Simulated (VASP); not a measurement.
Energy against volume of AlB$_{2}$ (AlB2 type). All values below come from PBEsol GGA, VASP's PBE PAW potentials (set 64) (plane waves; VASP). Numerical set-up: 520 eV cut-off, 12×12×9 Γ-centred mesh, first-order Methfessel-Paxton smearing of 0.10 eV, potentials Al B.

Shape and ions are relaxed at each volume.

```csv
V (Å³/atom),E (eV/atom)
8.232,-6.12207
8.486,-6.12640
8.741,-6.12202
8.995,-6.11075
```

**Question.** Fit these four points and predict the energy of the run at 7.977 Å³/atom.

**Answer.** A cubic in V^(−2/3), the third-order Birch-Murnaghan form, passes through the four points with V0 = 8.48 Å³/atom and B0 = 184 GPa, and gives -6.1068 eV/atom there. The run gave -6.1075 eV/atom, -0.7 meV/atom from the fit; all five points give B0 = 179 GPa.

The compound is AlB2 in the AlB2 type structure. It was relaxed first.
